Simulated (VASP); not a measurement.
The cell holds one CdF₂ (fluorite) (111) slab, with vacuum along c, ions free to move until forces fall under 0.03 eV/Å, no reconstruction beyond this cell, dipole correction on. Ionisation potential and electron affinity count from the cell's own band edges, surface states included.

Consider the following.

```yaml
crystal:
  lattice:
    - [3.88115, 0.00000, 0.00000]
    - [-1.94058, 3.36117, 0.00000]
    - [0.00000, 0.00000, 24.78173]
  atoms:
    - { symbol: F, position: [0.66667, 0.33333, 0.33953] }
    - { symbol: F, position: [0.33333, 0.66667, 0.46816] }
    - { symbol: F, position: [0.00000, 0.00000, 0.40396] }
    - { symbol: F, position: [0.00000, 0.00000, 0.59604] }
    - { symbol: F, position: [0.66667, 0.33333, 0.53184] }
    - { symbol: F, position: [0.33333, 0.66667, 0.66047] }
    - { symbol: Cd, position: [0.33333, 0.66667, 0.37207] }
    - { symbol: Cd, position: [0.00000, 0.00000, 0.50000] }
    - { symbol: Cd, position: [0.66667, 0.33333, 0.62793] }
```

The numbers are results of PBE GGA, VASP's PBE PAW potentials (set 64) (plane waves; VASP), not measurements. Run with 450 eV cut-off, 6×6×1 Γ-centred mesh, Gaussian smearing of 0.050 eV, potentials F Cd.

Slab and bulk use different k-meshes, so the surface energy is good to a few per cent at best.

The surface energy comes out as 0.32 J/m² and the ionisation potential comes out as 8.30 eV. The electron affinity is 5.21 eV.

The cell is a thin slab with vacuum, built from CdF2 (fluorite): (111) face.
